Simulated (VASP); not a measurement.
# Te2Mo with r2SCAN: from relaxation to properties, part 2 of 6

What structure and properties does r2SCAN give Te2Mo, and how near are they to the measured ones? The start is a cell from a database of measured crystal structures.

VASP 6.6.1, plane waves and PAW; the level of theory is named at each step.

So far, gap on the k-mesh (eV): step 2 (full relaxation (r2SCAN)) 1.03. The relaxed cell has a = 3.561, c = 14.557 Å (conventional setting).

### Step 3. Second relaxation

Level of this step: r2SCAN; plane waves and PAW (Te, Mo_sv) (VASP).

A relaxation keeps the plane waves of the cell it began with, so it is repeated from the new cell, on a basis made for it.

Contents of INCAR:

```
SYSTEM = Te2Mo
PREC = Accurate
ENCUT = 400
EDIFF = 1E-06
NELM = 100
ISMEAR = 0
SIGMA = 0.05
LREAL = .FALSE.
ALGO = Normal
METAGGA = R2SCAN
LASPH = .TRUE.
NBANDS = 32
LORBIT = 11
LWAVE = .FALSE.
LCHARG = .FALSE.
KPAR = 4
IBRION = 2
NSW = 60
ISIF = 3
EDIFFG = -0.01
```

Contents of POSCAR:

```
Te2Mo
1.0
    3.5609768503      0.0000000000      0.0000000000
   -1.7804884252      3.0838964147      0.0000000000
    0.0000000000      0.0000000000     14.5570634563
Te Mo
4 2
Direct
    0.3333333333      0.6666666667      0.6269587510
    0.6666666667      0.3333333333      0.1269587510
    0.3333333333      0.6666666667      0.8730412490
    0.6666666667      0.3333333333      0.3730412490
    0.3333333333      0.6666666667      0.2500000000
    0.6666666667      0.3333333333      0.7500000000
```

Contents of KPOINTS:

```
Automatic mesh
0
Gamma
9 9 2
0 0 0
```

Potentials, in the order of the species: Te and Mo_sv (PBE family, release 64).

On the command line:

```sh
$ mpirun -np 4 vasp_std
```

What it wrote:

```text
[banner, memory and clock lines left out]
running    4 mpi-ranks, on    1 nodes
 distrk:  each k-point on    1 cores,    4 groups
 distr:  one band on    1 cores,    1 groups

 POSCAR found type information on POSCAR TeMo
 POSCAR found :  2 types and       6 ions
 [... a notice as in an earlier step ...]

 LDA part: xc-table for (None), standard interpolation
 POSCAR, INCAR and KPOINTS ok, starting setup
 FFT: planning ... GRIDC
 FFT: planning ... GRID_SOFT
 FFT: planning ... GRID
 WAVECAR not read
 entering main loop
       N       E                     dE             d eps       ncg     rms          rms(c)
DAV:   1     0.214240857961E+03    0.21424E+03   -0.24936E+04  1888   0.122E+03
DAV:   2    -0.151631001257E+03   -0.36587E+03   -0.35737E+03  2000   0.310E+02
DAV:   3    -0.171106343745E+03   -0.19475E+02   -0.19254E+02  1928   0.612E+01
DAV:   4    -0.171548227415E+03   -0.44188E+00   -0.44028E+00  1864   0.934E+00
DAV:   5    -0.171562806737E+03   -0.14579E-01   -0.14575E-01  2112   0.165E+00    0.235E+01
DAV:   6    -0.155787887748E+03    0.15775E+02   -0.10820E+01  1768   0.229E+01    0.859E+00
DAV:   7    -0.155733121667E+03    0.54766E-01   -0.25902E+00  1744   0.733E+00    0.474E+00
DAV:   8    -0.155671305001E+03    0.61817E-01   -0.10302E+00  1792   0.501E+00    0.371E+00
DAV:   9    -0.155662710273E+03    0.85947E-02   -0.17173E-01  1896   0.202E+00    0.107E+00
DAV:  10    -0.155658558039E+03    0.41522E-02   -0.60262E-02  1904   0.116E+00    0.491E-01
DAV:  11    -0.155658375196E+03    0.18284E-03   -0.41186E-03  1920   0.297E-01    0.415E-01
DAV:  12    -0.155658367716E+03    0.74800E-05   -0.10041E-03  1848   0.162E-01    0.109E-01
DAV:  13    -0.155658381803E+03   -0.14087E-04   -0.22826E-04  2032   0.811E-02    0.382E-02
DAV:  14    -0.155658388348E+03   -0.65450E-05   -0.43661E-05  1936   0.375E-02    0.133E-02
DAV:  15    -0.155658387977E+03    0.37090E-06   -0.28770E-06  1512   0.965E-03
   1 F= -.15565839E+03 E0= -.15565839E+03  d E =-.155658E+03
 curvature:   0.00 expect dE= 0.000E+00 dE for cont linesearch  0.000E+00
 trial: gam= 0.00000 g(F)=  0.752E-06 g(S)=  0.797E-04 ort = 0.000E+00 (trialstep = 0.100E+01)
 search vector abs. value=  0.805E-04
 bond charge predicted
       N       E                     dE             d eps       ncg     rms          rms(c)
DAV:   1    -0.155659053843E+03   -0.66550E-03   -0.16046E-02  1600   0.906E-01    0.198E-01
DAV:   2    -0.155658663962E+03    0.38988E-03   -0.60704E-03  1832   0.414E-01    0.140E-01
DAV:   3    -0.155658399145E+03    0.26482E-03   -0.12178E-03  1768   0.146E-01    0.348E-02
DAV:   4    -0.155658406998E+03   -0.78526E-05   -0.93367E-05  1720   0.450E-02    0.166E-02
DAV:   5    -0.155658400042E+03    0.69554E-05   -0.20977E-05  1832   0.280E-02    0.122E-02
DAV:   6    -0.155658396640E+03    0.34021E-05   -0.32697E-06  1528   0.844E-03    0.293E-03
DAV:   7    -0.155658395805E+03    0.83505E-06   -0.28012E-07   952   0.299E-03
   2 F= -.15565840E+03 E0= -.15565840E+03  d E =-.782816E-05
[...]
3 F= -.15565841E+03 E0= -.15565841E+03  d E =-.212282E-04
[...]
4 F= -.15565844E+03 E0= -.15565844E+03  d E =-.294163E-04
 trial-energy change:   -0.000029  1 .order   -0.000025   -0.000030   -0.000020
 step:   2.9117(harm=  2.9117)  dis= 0.00140  next Energy=  -155.658456 (dE=-0.471E-04)
 bond charge predicted
       N       E                     dE             d eps       ncg     rms          rms(c)
DAV:   1    -0.155658750105E+03   -0.31231E-03   -0.18887E-02  1552   0.852E-01    0.153E-01
DAV:   2    -0.155658496872E+03    0.25323E-03   -0.12860E-03  1696   0.183E-01    0.750E-02
DAV:   3    -0.155658461566E+03    0.35306E-04   -0.14090E-04  1840   0.668E-02    0.288E-02
DAV:   4    -0.155658455606E+03    0.59595E-05   -0.87111E-05  1752   0.440E-02    0.278E-02
DAV:   5    -0.155658457881E+03   -0.22749E-05   -0.10099E-05  1712   0.157E-02    0.364E-03
DAV:   6    -0.155658459434E+03   -0.15530E-05   -0.11439E-06   952   0.572E-03    0.280E-03
DAV:   7    -0.155658460111E+03   -0.67688E-06   -0.18981E-07   888   0.270E-03
   5 F= -.15565846E+03 E0= -.15565846E+03  d E =-.509059E-04
 curvature:  -2.21 expect dE=-0.135E-03 dE for cont linesearch -0.116E-05
 trial: gam= 1.85904 g(F)=  0.170E-04 g(S)=  0.444E-04 ort =-0.507E-05 (trialstep = 0.304E+00)
 search vector abs. value=  0.212E-03
 reached required accuracy - stopping structural energy minimisation
```

It took 3.8 min on 4 MPI ranks of Intel Xeon Platinum 8488C (Sapphire Rapids), shared host; peak memory 1.1 GiB.

From OUTCAR (step 3):

```text
  LATTYP: Found a hexagonal cell.
 ALAT       =     3.5609768503
 C/A-ratio  =     4.0879410533

 Found     24 irreducible k-points:

   ENCUT  =  400.0 eV  29.40 Ry    5.42 a.u.   5.81  5.81 23.74*2*pi/ulx,y,z

   NELECT =      52.0000    total number of electrons

 E-fermi :   7.4710

 k-point     1 :       0.0000    0.0000    0.0000
  band No.  band energies     occupation
    ...
     22       6.0589      2.00000
     23       6.0589      2.00000
     24       6.3116      2.00000
     25       6.4833      2.00000
     26       7.1429      2.00000
     27      10.1777      0.00000
     28      10.1777      0.00000
     29      10.2509      0.00000
     30      10.2509      0.00000
     31      10.4505      0.00000
    ...

 k-point     2 :       0.1111   -0.0000    0.0000
  band No.  band energies     occupation
    ...
     22       5.8352      2.00000
     23       6.0291      2.00000
     24       6.3348      2.00000
     25       6.8129      2.00000
     26       6.9877      2.00000
     27       9.6986      0.00000
     28       9.7058      0.00000
     29       9.7156      0.00000
     30       9.8258      0.00000
     31      10.0747      0.00000
    ...

  Total        0.0522702      0.0522702     -0.0075576     -0.0000000      0.0000000      0.0000000
  in kB        0.5235634      0.5235634     -0.0757008     -0.0000000      0.0000000      0.0000000
  external PRESSURE =       0.3238086 kB  Pullay stress =       0.0000000 kB

  energy-cutoff  :      400.00
  volume of cell :      159.95
      direct lattice vectors                 reciprocal lattice vectors
     3.559082594  0.000000000 -0.000000000     0.280971282  0.162218845 -0.000000000
    -1.779541297  3.082255940  0.000000000    -0.000000000  0.324437691 -0.000000000
     0.000000000  0.000000000 14.581040447     0.000000000 -0.000000000  0.068582212

 POSITION                                       TOTAL-FORCE (eV/Angst)
 -----------------------------------------------------------------------------------
     -0.00000      2.05484      9.14306         0.000000      0.000000      0.009385
      1.77954      1.02742      1.85254        -0.000000      0.000000      0.009385
     -0.00000      2.05484     12.72850         0.000000     -0.000000     -0.009385
      1.77954      1.02742      5.43798        -0.000000      0.000000     -0.009385
     -0.00000      2.05484      3.64526        -0.000000      0.000000      0.000000
      1.77954      1.02742     10.93578         0.000000     -0.000000      0.000000
 -----------------------------------------------------------------------------------
    total drift:                               -0.000000      0.000000     -0.000000

  FREE ENERGIE OF THE ION-ELECTRON SYSTEM (eV)
  ---------------------------------------------------
  free  energy   TOTEN  =      -155.6584601110 eV

  energy  without entropy=     -155.6584601110  energy(sigma->0) =     -155.65846011

 total charge
# of ion       s       p       d       tot
------------------------------------------
    1        1.391   2.015   0.062   3.468
    2        1.391   2.015   0.062   3.468
    3        1.391   2.015   0.062   3.468
    4        1.391   2.015   0.062   3.468
    5        2.246   6.147   3.937  12.330
    6        2.246   6.147   3.937  12.330
--------------------------------------------------
tot         10.056  20.354   8.122  38.533

[... 5 parts as in an earlier step ...]

[... 7 further parts left out ...]
```

Relaxation path:

```csv
step,energy less that of the first step (eV),largest force (eV/Å),pressure (GPa),volume (Å³)
1,0.0000,0.0020,0.04,159.86
2,0.0000,0.0198,-0.06,160.00
3,0.0000,0.0109,-0.02,159.94
4,-0.0001,0.0102,0.00,159.95
5,-0.0001,0.0094,0.03,159.95
```

| conventional cell, symmetrised | before | after | change |
| --- | --- | --- | --- |
| a (Å) | 3.561 | 3.559 | -0.1 % |
| b (Å) | 3.561 | 3.559 | -0.1 % |
| c (Å) | 14.557 | 14.581 | +0.2 % |
| volume (Å³/atom) | 26.64 | 26.66 | +0.1 % |

Final coordinates:

```xyz
6
Lattice="3.5591 0.0000 0.0000 -1.7795 3.0823 0.0000 0.0000 0.0000 14.5810" Properties=species:S:1:pos:R:3 pbc="T T T"
Te    0.0000    2.0548    9.1431
Te    1.7795    1.0274    1.8525
Te    0.0000    2.0548   12.7285
Te    1.7795    1.0274    5.4380
Mo    0.0000    2.0548    3.6453
Mo    1.7795    1.0274   10.9358
```

Numbers from this step:

- free energy (TOTEN): -155.6585 eV
- Fermi energy: 7.471 eV
- pressure: 0.03238 GPa
- SCF cycles over all ionic steps: 40
- gap on the k-mesh: 1.044 eV
- least direct gap on the k-mesh: 1.069 eV

It ends with a largest force of 0.009 eV/Å and a pressure of 0.03 GPa. The volume moved by only 0.06 %, so the volume is settled.

### Step 4. Single point with fields (r2SCAN)

The relaxed cell gets a fresh self-consistent run, on a basis set for its own volume, to fix the density and to check the remaining stress.

Edit INCAR of step 3 so:

```diff
@@ -14,7 +14,5 @@
 LWAVE = .FALSE.
-LCHARG = .FALSE.
-KPAR = 4
-IBRION = 2
-NSW = 60
-ISIF = 3
-EDIFFG = -0.01
+LCHARG = .TRUE.
+ISIF = 2
+LELF = .TRUE.
+LVHAR = .TRUE.
```

Contents of POSCAR:

```
Te2Mo
1.0
    3.5590825935      0.0000000000      0.0000000000
   -1.7795412968      3.0822559402      0.0000000000
    0.0000000000      0.0000000000     14.5810404468
Te Mo
4 2
Direct
    0.3333333333      0.6666666667      0.6270511572
    0.6666666667      0.3333333333      0.1270511572
    0.3333333333      0.6666666667      0.8729488428
    0.6666666667      0.3333333333      0.3729488428
    0.3333333333      0.6666666667      0.2500000000
    0.6666666667      0.3333333333      0.7500000000
```

KPOINTS is that of step 3.

On the command line:

```sh
$ mpirun -np 4 vasp_std
```

What it wrote:

```text
[banner, memory and clock lines left out]
running    4 mpi-ranks, on    1 nodes
 distrk:  each k-point on    4 cores,    1 groups
 distr:  one band on    1 cores,    4 groups

 POSCAR found type information on POSCAR TeMo
 POSCAR found :  2 types and       6 ions
 [... a notice as in an earlier step ...]

 LDA part: xc-table for (None), standard interpolation
 POSCAR, INCAR and KPOINTS ok, starting setup
 FFT: planning ... GRIDC
 FFT: planning ... GRID_SOFT
 FFT: planning ... GRID
 WAVECAR not read
 entering main loop
       N       E                     dE             d eps       ncg     rms          rms(c)
DAV:   1     0.218729679459E+03    0.21873E+03   -0.24769E+04  1872   0.121E+03
DAV:   2    -0.150553182542E+03   -0.36928E+03   -0.35956E+03  1936   0.314E+02
DAV:   3    -0.171063877732E+03   -0.20511E+02   -0.20111E+02  1968   0.622E+01
DAV:   4    -0.171549489703E+03   -0.48561E+00   -0.48363E+00  1872   0.963E+00
DAV:   5    -0.171564182824E+03   -0.14693E-01   -0.14686E-01  2104   0.164E+00    0.235E+01
DAV:   6    -0.155786917592E+03    0.15777E+02   -0.10808E+01  1768   0.229E+01    0.857E+00
DAV:   7    -0.155732932844E+03    0.53985E-01   -0.25845E+00  1720   0.731E+00    0.474E+00
DAV:   8    -0.155671542645E+03    0.61390E-01   -0.10610E+00  1840   0.501E+00    0.371E+00
DAV:   9    -0.155662659470E+03    0.88832E-02   -0.17273E-01  1880   0.201E+00    0.107E+00
DAV:  10    -0.155658735530E+03    0.39239E-02   -0.58165E-02  1912   0.114E+00    0.509E-01
DAV:  11    -0.155658547236E+03    0.18829E-03   -0.38570E-03  1920   0.288E-01    0.424E-01
DAV:  12    -0.155658563339E+03   -0.16103E-04   -0.97947E-04  1848   0.160E-01    0.114E-01
DAV:  13    -0.155658579845E+03   -0.16507E-04   -0.22960E-04  2016   0.829E-02    0.300E-02
DAV:  14    -0.155658583892E+03   -0.40466E-05   -0.40226E-05  1920   0.359E-02    0.153E-02
DAV:  15    -0.155658583755E+03    0.13675E-06   -0.18398E-06  1304   0.792E-03
   1 F= -.15565858E+03 E0= -.15565858E+03  d E =-.344646E-22
```

Elapsed: 93 s, on 4 MPI ranks; peak memory 0.69 GiB.

From OUTCAR (step 4):

```text
  LATTYP: Found a hexagonal cell.
 ALAT       =     3.5590825935
 C/A-ratio  =     4.0968536312

 Found     24 irreducible k-points:

   ENCUT  =  400.0 eV  29.40 Ry    5.42 a.u.   5.80  5.80 23.78*2*pi/ulx,y,z

   NELECT =      52.0000    total number of electrons

 E-fermi :   7.4712

 k-point     1 :       0.0000    0.0000    0.0000
  band No.  band energies     occupation
    ...
     22       6.0590      2.00000
     23       6.0590      2.00000
     24       6.3117      2.00000
     25       6.4833      2.00000
     26       7.1430      2.00000
     27      10.1777      0.00000
     28      10.1777      0.00000
     29      10.2509      0.00000
     30      10.2509      0.00000
     31      10.4513      0.00000
    ...

 k-point     2 :       0.1111    0.0000    0.0000
  band No.  band energies     occupation
    ...
     22       5.8354      2.00000
     23       6.0292      2.00000
     24       6.3350      2.00000
     25       6.8129      2.00000
     26       6.9878      2.00000
     27       9.6986      0.00000
     28       9.7059      0.00000
     29       9.7156      0.00000
     30       9.8259      0.00000
     31      10.0758      0.00000
    ...

  Total        0.0447592      0.0447592     -0.0151136     -0.0000000     -0.0000000     -0.0000000
  in kB        0.4483301      0.4483301     -0.1513854     -0.0000000     -0.0000000     -0.0000000
  external PRESSURE =       0.2484249 kB  Pullay stress =       0.0000000 kB

  energy-cutoff  :      400.00
  volume of cell :      159.95
      direct lattice vectors                 reciprocal lattice vectors
     3.559082593  0.000000000  0.000000000     0.280971282  0.162218845  0.000000000
    -1.779541297  3.082255940  0.000000000     0.000000000  0.324437691  0.000000000
     0.000000000  0.000000000 14.581040447     0.000000000  0.000000000  0.068582212

 POSITION                                       TOTAL-FORCE (eV/Angst)
 -----------------------------------------------------------------------------------
     -0.00000      2.05484      9.14306        -0.000000      0.000000      0.009319
      1.77954      1.02742      1.85254         0.000000     -0.000000      0.009319
     -0.00000      2.05484     12.72850        -0.000000      0.000000     -0.009319
      1.77954      1.02742      5.43798         0.000000     -0.000000     -0.009319
     -0.00000      2.05484      3.64526        -0.000000      0.000000      0.000000
      1.77954      1.02742     10.93578         0.000000      0.000000      0.000000
 -----------------------------------------------------------------------------------
    total drift:                                0.000000     -0.000000      0.000000

  FREE ENERGIE OF THE ION-ELECTRON SYSTEM (eV)
  ---------------------------------------------------
  free  energy   TOTEN  =      -155.6585837552 eV

  energy  without entropy=     -155.6585837552  energy(sigma->0) =     -155.65858376

 total charge
# of ion       s       p       d       tot
------------------------------------------
    1        1.391   2.015   0.062   3.468
    2        1.391   2.015   0.062   3.468
    3        1.391   2.015   0.062   3.468
    4        1.391   2.015   0.062   3.468
    5        2.246   6.147   3.937  12.330
    6        2.246   6.147   3.937  12.330
--------------------------------------------------
tot         10.057  20.354   8.122  38.533

[... 4 parts as in an earlier step ...]

[... 7 further parts left out ...]
```

Numbers from this step:

```
SCF cycles          : 15
free energy (TOTEN) : -155.6586 eV
pressure            : 0.02484 GPa
```

Valence electrons inside each PAW sphere by angular momentum. Sphere charges, by row:

| atom | s (e) | p (e) | d (e) | tot (e) |
| --- | --- | --- | --- | --- |
| Te1 | 1.391 | 2.015 | 0.062 | 3.468 |
| Te2 | 1.391 | 2.015 | 0.062 | 3.468 |
| Te3 | 1.391 | 2.015 | 0.062 | 3.468 |
| Te4 | 1.391 | 2.015 | 0.062 | 3.468 |
| Mo5 | 2.246 | 6.147 | 3.937 | 12.33 |
| Mo6 | 2.246 | 6.147 | 3.937 | 12.33 |

Valence density in the ac plane at fractional y = 0.333, with atoms of Te and Mo within 0.2 Å of it. It is the smooth field of the valence electrons, not physical close to the nuclei.

Ten steps, logarithmic in the rise over the least value, from '_' (-0.3 e/Å³) to '@' (6.8 e/Å³), each cell a mean:
```
----------------------------
============----------------
====++==========------======
====++======================
============++**######**++==
==========++**%%@@@@@@@@##++
==========++**%%@@@@@@%%##++
==============++++****++++==
==++++++====================
==============----------====
==========------------------
----------------------------
--------------============--
==------======++++++++++++==
============++++--::--==++++
==========++++++==----==++++
============++++++++++++++==
==++++++====================
============================
============++++++++++++++++
==========++++==--__::==++++
====--======++++======++++++
----------======++++++======
----------------------------
```
Columns run along a (3.6 Å), rows up along c (14.6 Å). Atoms in or near the plane, at fractional coordinates: Te at (0.67, 0.13), Te at (0.67, 0.37), Mo at (0.67, 0.75).

Electrostatic potential energy in the ac plane at fractional y = 0.333, with atoms of Te and Mo within 0.2 Å of it. With pseudopotentials it is smooth inside the atoms' cores, unlike the true potential.

Ten even steps from '_' (-86 eV) to '@' (4 eV), each cell a mean:
```
@@@@@@@@@@@@@@@@@@@@@@@@@@@@
@@@@@@@@@@@@@@@@@@@@@@@@@@@@
@@%%%%%%%%@@@@@@@@@@@@@@@@@@
@@%%%%%%@@@@@@@@@@@@@@@@@@@@
@@@@@@@@@@@@%%##**++****%%@@
@@@@@@@@@@%%**--::::::--++##
@@@@@@@@@@%%**==--::--==++##
@@@@@@@@@@@@@@%%######%%%%@@
@@%%%%%%%%@@@@@@@@@@@@@@@@@@
@@%%%%%%@@@@@@@@@@@@@@@@@@@@
@@@@@@@@@@@@@@@@@@@@@@@@@@@@
@@@@@@@@@@@@@@@@@@@@@@@@@@@@
@@@@@@@@@@@@@@@@@@@@@@@@@@@@
@@@@@@@@@@@@%%##++++++**%%@@
@@@@@@@@@@%%++..______..--##
@@@@@@@@@@%%**::______..==##
@@@@@@@@@@@@@@%%##****##%%@@
@@%%%%%%%%@@@@@@@@@@@@@@@@@@
@@%%%%%%@@@@@@@@@@@@@@@@@@@@
@@@@@@@@@@@@%%**++====++##%%
@@@@@@@@@@%%++..________--##
@@@@@@@@@@%%**--..____::++%%
@@@@@@@@@@@@@@%%%%####%%@@@@
@@@@@@@@@@@@@@@@@@@@@@@@@@@@
```
Columns run along a (3.6 Å; values clipped at the 3rd and 97th percentile), rows up along c (14.6 Å). Atoms in or near the plane, at fractional coordinates: Te at (0.67, 0.13), Te at (0.67, 0.37), Mo at (0.67, 0.75).

ELF in the ac plane at fractional y = 0.333, with atoms of Te and Mo within 0.2 Å of it. It is the smooth field of the valence electrons, not physical close to the nuclei.

Ten even steps from '0' (0.03) to '9' (0.93), each cell a mean:
```
23442100000000
78887631000024
78888753111246
77777753222346
45665323455433
12332247655763
23432236766752
66766532333234
78887763222356
78888752100136
67876420000013
01211000111000
10001357888764
62014799999998
74126888767888
74236887656788
42113567766776
11221122222222
21111234444443
52124678767787
74236887655788
73126899888999
51003799999998
00000124666532
```
Columns run along a (3.6 Å), rows up along c (14.6 Å). Atoms in or near the plane, at fractional coordinates: Te at (0.67, 0.13), Te at (0.67, 0.37), Mo at (0.67, 0.75).

In this run the pressure is 0.02 GPa, small enough to go on.

(Part 2 of 6 ends here.)

[Lines on the potential files, build, host, timing and source positions are cut from VASP's logs without a mark.]

[Logs are printed without paths, hosts, clocks, repeated set-up lines and the standing remarks that a program may print on its own settings, such as how far it seeks lower states.]

[Hosts, paths, dates, database ids (printed as entryN), source tags and the programs' standing remarks are cut or masked in the printed files.]

[A measured line is paired with the nearest computed mode of its activity, which favours agreement.]

[In band tables of VASP the shares of atoms and orbitals are scaled to a sum of 1 inside the atoms' spheres.]
